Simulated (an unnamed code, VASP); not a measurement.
## Cross-check of Be2H3I between VASP and the unnamed code

Wanted: the spread between two codes on one cell, functional and k mesh. The cell is generated by rule, not measured, and may not be a known phase. The two relaxations start from unlike cells of this crystal (the structure described is the unnamed code's start), so only their ends are compared.

Method: plane waves, with VASP 6.6.1 beside it; PBEsol, in the unnamed code.

The structure was built from a prototype and need not be the compound's stable phase.

### 1. Starting point

It takes space group C2 (No. 5, monoclinic). The conventional cell has a = 5.982 Å, b = 3.454 Å, c = 5.643 Å, α = 90.00°, β = 90.00°, γ = 90.00°. Nearest to Be lie 7 H at 1.55 to 2.70 Å and 3 Be at 2.44 Å and 3 I at 2.86 to 2.96 Å. Nearest to H lie 2 Be at 1.60 Å. Nearest to H lie 2 Be at 1.55 to 1.57 Å. Nearest to I lie 6 H at 2.63 to 2.90 Å and 6 Be at 2.86 to 2.96 Å. Farther neighbours and most contacts between anions are not listed.

### 2. The unnamed code: relaxation of cell and atoms, PBEsol

The unnamed code runs on its default PAW (the set named soft_2) files.

The relaxed volume is the usual yardstick between codes: in a stiff, nearly cubic crystal its relative difference is about their pressure difference at one cell divided by the bulk modulus.

The input, input.yaml:

```yaml
crystal:
  lattice:
    - [3.4536400321, 3.372e-06, 0.0]
    - [-1.7268229363, 2.9909383173, 0.0]
    - [0.0, 0.0, 5.6431505783]
  atoms:
    - { symbol: Be, position: [0.6424689305, 0.3091355971, 0.6240659027] }
    - { symbol: Be, position: [0.3091355971, 0.6424689305, 0.3759340973] }
    - { symbol: H, position: [0.1737297444, 0.1737297444, 0.5] }
    - { symbol: H, position: [0.791002206, 0.4576688727, 0.3657961977] }
    - { symbol: H, position: [0.4576688727, 0.791002206, 0.6342038023] }
    - { symbol: I, position: [8.17058e-05, 8.17058e-05, 0.0] }
kpoints:
  mp_grid: { grid: [12, 12, 6] }
hamiltonian:
  xc: pbesol
scf:
  occupations: { method: methfessel_paxton, width: 0.15 }
output:
  forces: true
  stress: true
  eigenvalues: true
relax:
  adjacent_minimum: "off"
  f_tol: 0.002
  max_steps: 120
  cell: { stress_tol: 0.03 }
```

Launch:

```console
dft run input.yaml --threads 4 --pin off --max-ram 7168MiB --backend cpu --events-out ev --progress --plain --runs-dir out
```

Numbers of over 12 decimals in the logs are rounded to 6 here.

Log:

```text
Engine: dft, aarch64-unknown-linux-gnu
Pseudopotentials: kind: paw
Pseudopotential: Be, paw, valence charge 2, recommended cutoff 420 eV (normal), Be.paw
Pseudopotential: H, paw, valence charge 1, recommended cutoff 420 eV (normal), H.paw
Pseudopotential: I, paw, valence charge 17, recommended cutoff 420 eV (normal), I.paw
Functional definition: PBEsol
  exchange = pbesol_x
  correlation = pbesol_c
Crystal: 6 atoms, lattice volume = 58.292 Å³
Basis set: ecut = 420 eV, 1123 PW (Γ), exchange–correlation on 48×48×80 points (8 copies of the dense FFT grid, shifted against one another)
Bands: 18, of which v1, the nominal top of the filled ones, is band 12 counted from 1 (11 counted from 0)
Symmetry: 2 space group operations
Space group: C2 (ITA 5), of the structure as read, at distance tolerance 3.9e-5 Å
k-points: 242 of 864 (time reversal used)
Non-local potential: Be, projectors of the file, l = 0: 2, l = 1: 2, l = 2: 1
Non-local potential: H, projectors of the file, l = 0: 2, l = 1: 1
Non-local potential: I, projectors of the file, l = 0: 2, l = 1: 2, l = 2: 2, l = 3: 2
PAW form: soft (Blöchl's): semilocal exchange-correlation on the pseudo side does not see the compensation charge
PAW frozen core: Be, regenerated for the run's functional, and the local potential with it (the file was generated under x = pbe(κ = 0.804, μ = 0.219515), c = pbe(β = 0.066725))
PAW frozen core: I, regenerated for the run's functional, and the local potential with it (the file was generated under x = pbe(κ = 0.804, μ = 0.219515), c = pbe(β = 0.066725))
PAW one-centre angular grid: Be, 110 points (default); XC on 64 Gauss nodes
PAW one-centre angular grid: H, 110 points (default); XC on 64 Gauss nodes
PAW one-centre angular grid: I, 590 points (default); XC on 64 Gauss nodes
Initial density: superposition of atomic densities (neutral atoms: chi_scale 0, normalization atom), corrected by the library's trained network
Initial wavefunctions: pseudopotential atomic-orbital guess
Functional: x = pbesol(κ = 0.804, μ = 0.123457), c = pbesol(β = 0.046)
SCF iter   1: F=—  HF=-7657.952876 eV  |F-HF|=—  |Δ(HF+E_count)|=         —  Δρ=4.07e-3  dr2=2.35e-2  ethr=1.77e-3  ⟨swp⟩=7.2  Hψ=25559  notcnv=0
preconditioner: auto → Kerker (q_TF=auto, 2.353 Å⁻¹)  [metal: Δε(μ)=0.022 eV  Ē_g=10.458 eV  σ=0.150 eV  W_gap=0.13  n_scr=10 (ndim 8)  ℏωp=18.2 eV  f_vac=0.000  D(μ)=0.69/eV (n_scr^D=2)]
SCF iter   2: F=—  HF=-7657.948248 eV  |F-HF|=—  |Δ(HF+E_count)|=   4.63e-3  S|Δr|=    0.00e0  Δρ=2.37e-3  dr2=9.38e-3  ethr=9.80e-5  ⟨swp⟩=1.0  Hψ=6292  notcnv=0
SCF iter   3: F=—  HF=-7657.945609 eV  |F-HF|=—  |Δ(HF+E_count)|=   2.64e-3  S|Δr|=    0.00e0  Δρ=6.61e-4  dr2=9.66e-4  ethr=3.91e-5  ⟨swp⟩=2.4  Hψ=4932  notcnv=0
SCF iter   4: F=—  HF=-7657.945356 eV  |F-HF|=—  |Δ(HF+E_count)|=   2.53e-4  S|Δr|=    0.00e0  Δρ=3.45e-4  dr2=1.64e-4  ethr=4.03e-6  ⟨swp⟩=2.4  Hψ=5224  notcnv=0
SCF iter   5: F=—  HF=-7657.945316 eV  |F-HF|=—  |Δ(HF+E_count)|=   4.01e-5  S|Δr|=    0.00e0  Δρ=9.96e-5  dr2=8.92e-6  ethr=6.84e-7  ⟨swp⟩=2.0  Hψ=4995  notcnv=0
SCF iter   6: F=—  HF=-7657.945283 eV  |F-HF|=—  |Δ(HF+E_count)|=   3.30e-5  S|Δr|=    0.00e0  Δρ=2.15e-5  dr2=3.55e-7  ethr=3.72e-8  ⟨swp⟩=2.9  Hψ=7036  notcnv=0
SCF iter   7: F=-7657.945283 eV  HF=-7657.945283 eV  |F-HF|=1.31e-8  |Δ(HF+E_count)|=   4.87e-8  S|Δr|=    0.00e0  Δρ=4.97e-6  dr2=2.01e-8  ethr=4.17e-10  ⟨swp⟩=9.8  Hψ=20949  notcnv=0
SCF 1 converged in 7 iterations: F = -7657.945283 eV  dr2 = 2.01e-8
  greatest PAW one-centre occupation: 0.999 electrons in one spin orbital (limit 2), on the I atom at site 5 (counted from 0), in its partial waves of l = 2
relax step   1: F+E_penalty+E_count = -7657.94528284 eV  Δ(F+E_penalty+E_count) = +0.000e0 eV  max|allowed force component| = 9.979e-1 eV/Å  Δτ_max = 0.0000 Å  P = +2.643 GPa  Ω = 58.292 Å³  (7 SCF iters, dr2 threshold 1.00e-7 eV, accepted)
[...]
relax step  25: F+E_penalty+E_count = -7660.60372549 eV  Δ(F+E_penalty+E_count) = -9.441e-5 eV  max|allowed force component| = 3.001e-3 eV/Å  Δτ_max = 0.0012 Å  P = +0.023 GPa  Ω = 80.024 Å³  energy of the carried Pulay correction = +3.236e-6 eV  (4 SCF iters, dr2 threshold 3.34e-8 eV, accepted)
[...]
relax step  26: F+E_penalty+E_count = -7660.60376482 eV  Δ(F+E_penalty+E_count) = -3.933e-5 eV  max|allowed force component| = 6.910e-4 eV/Å  Δτ_max = 0.0032 Å  P = +0.004 GPa  Ω = 80.040 Å³  energy of the carried Pulay correction = -5.852e-6 eV  (4 SCF iters, dr2 threshold 1.22e-8 eV, accepted)
[...]
relax step  27: F+E_penalty+E_count = -7660.60377266 eV  Δ(F+E_penalty+E_count) = -7.836e-6 eV  max|allowed force component| = 6.925e-4 eV/Å  Δτ_max = 0.0000 Å  P = +0.004 GPa  Ω = 80.040 Å³  stress off target by 1.54e-2 GPa  SCF on the basis re-selected at this cell (its energy is not comparable with the rows above)  (4 SCF iters)
basis re-selected at this cell: Δ(F+E_penalty+E_count) = -7.836e-6 eV, ΔP = +0.000 GPa vs the last step (what re-selecting the basis moved, of the pressure what is left beyond the Pulay correction that the steps carried, after the strain that the cell walked since its last selection, with what the two solves' SCF thresholds leave and, on support functions, any second-order correction that the steps lacked; it is no m [...]
SCF converged after 4 iterations
Stability not checked: this state was not tested for a lower state beside it, because cold or Methfessel-Paxton smearing, or corrected tetrahedra, fill the levels in a way that the test cannot read (fill_not_monotonic; see scf.lower_state_search)
Free energy (F): -7660.603773 eV
Harris-Foulkes:  -7660.603773 eV  (|F-HF|=4.55e-12)
Internal energy: -7660.603773 eV  (E = F + TS)
E sigma→0 (E₀):  -7660.603773 eV
Fermi energy:    4.689940 eV
Step filling:    the computed levels leave a gap of 2.7771 eV = 18.5 smearing widths at the electron count; against every level under it full and every level over it empty, smearing changes F+E_penalty+E_count by +5.91e-39 meV and its σ→0 estimate by -2.49e-37 meV
--- Per-component energies (eV) ---
  E_band       = -425.386680
  E_kinetic    = 268.731614
  E_local      = -2319.065384  (includes V_loc(G=0)·N_el)
  E_nonlocal   = -74.410276
  E_hartree    = 1162.342472
  E_xc         = -191.021423
  E_vxc        = -202.166915  (∫ρ·V_xc dr)
  E_paw        = -4853.367711  (= ΣΔE_a)
  E_vpaw       = -423.156786  (= ΣTr[D̂ρ^β])
  E_aug_tail   = -0.003858  (compensation charges beyond the density's cutoff)
  E_ewald      = -1654.240411
  E_core_change = 0.431205  (= ΣΔE_core)
  E_smearing   = 0.000000  (= −TS)
  E_closure    = -0.000000  (closes the sum)
  Σ components = -7660.603773   (vs F -7660.603773, Δ=0.00e0)
--- Forces (eV/Å), atoms counted from 1 ---
  atom   1  Be     0.00016487    -0.00044854    -0.00001438
  atom   2  Be    -0.00047088    -0.00008149     0.00001438
  atom   3  H     -0.00000558    -0.00000966    -0.00000000
  atom   4  H     -0.00034572     0.00060005     0.00040466
  atom   5  H      0.00069252     0.00000062    -0.00040466
  atom   6  I     -0.00003485    -0.00006037    -0.00000000
  max |Σ_I F_I| component: 6.05e-7 eV/Å
--- Stress (GPa, compression-positive) ---
        0.003240      -0.001788       0.007759
       -0.001788       0.001175      -0.004480
        0.007766      -0.004484       0.008136
  P = ⅓ Tr σ = 0.0042 GPa (0.042 kbar)
--- Band table (eV; the first three rows and the last of 242) ---
  k-point 0: bands = [... 8 lower, 0.6415, 0.9500, 2.6407, 2.9597, 7.4876, 7.5083, 9.1079, 9.9022, ... 2 higher]
  k-point 1: bands = [... 8 lower, 0.6438, 0.9245, 2.6257, 3.0388, 7.3982, 7.6488, 8.5866, 9.5652, ... 2 higher]
  k-point 2: bands = [... 8 lower, 0.7579, 0.9661, 2.5976, 3.2052, 6.8103, 7.5470, 7.8934, 9.5637, ... 2 higher]
  k-point 241: bands = [... 8 lower, -0.2423, 0.1351, 1.4466, 2.0910, 6.6330, 6.8617, 8.2958, 11.0668, ... 2 higher]
--- Relaxed structure (24 steps of the walk, 24 accepted, 3 SCFs on fresh bases) ---
  F+E_penalty+E_count = -7660.60377266 eV   max|allowed force component| = 6.925e-4 eV/Å   (the final SCF, on the basis selected at the relaxed cell)
  cell:  # Å, volume = 80.0400 Å³
    - [4.069758, 0.048640, 0.896320]
    - [-1.992763, 3.548830, -0.896320]
    - [1.464563, -0.845564, 5.937945]
  atoms:
    - { symbol: Be, position: [0.475282, 0.197013, 0.581339] }
    - { symbol: Be, position: [0.197013, 0.475282, 0.418661] }
    - { symbol: H, position: [0.208435, 0.208435, 0.500000] }
    - { symbol: H, position: [0.835769, 0.526441, 0.566511] }
    - { symbol: H, position: [0.526441, 0.835769, 0.433489] }
    - { symbol: I, position: [0.131146, 0.131146, -7.862715289694032e-19] }
```

Elapsed: 3.8 min, on 4 threads of Arm Neoverse V1, shared host.

The column dr2 measures how far the density is from self-consistency, as an energy; F and HF (Harris–Foulkes) agree once it is small.

[end of part 1 of 2]

[Lines on the potential files, build, host, timing and source positions are cut from VASP's logs without a mark.]

[Logs are printed without paths, hosts, clocks, repeated set-up lines and the standing remarks that a program may print on its own settings, such as how far it seeks lower states.]

[Hosts, paths, dates, database ids (printed as entryN), source tags and the programs' standing remarks are cut or masked in the printed files.]

[VASP runs that did not converge can be left out without a line of their own.]
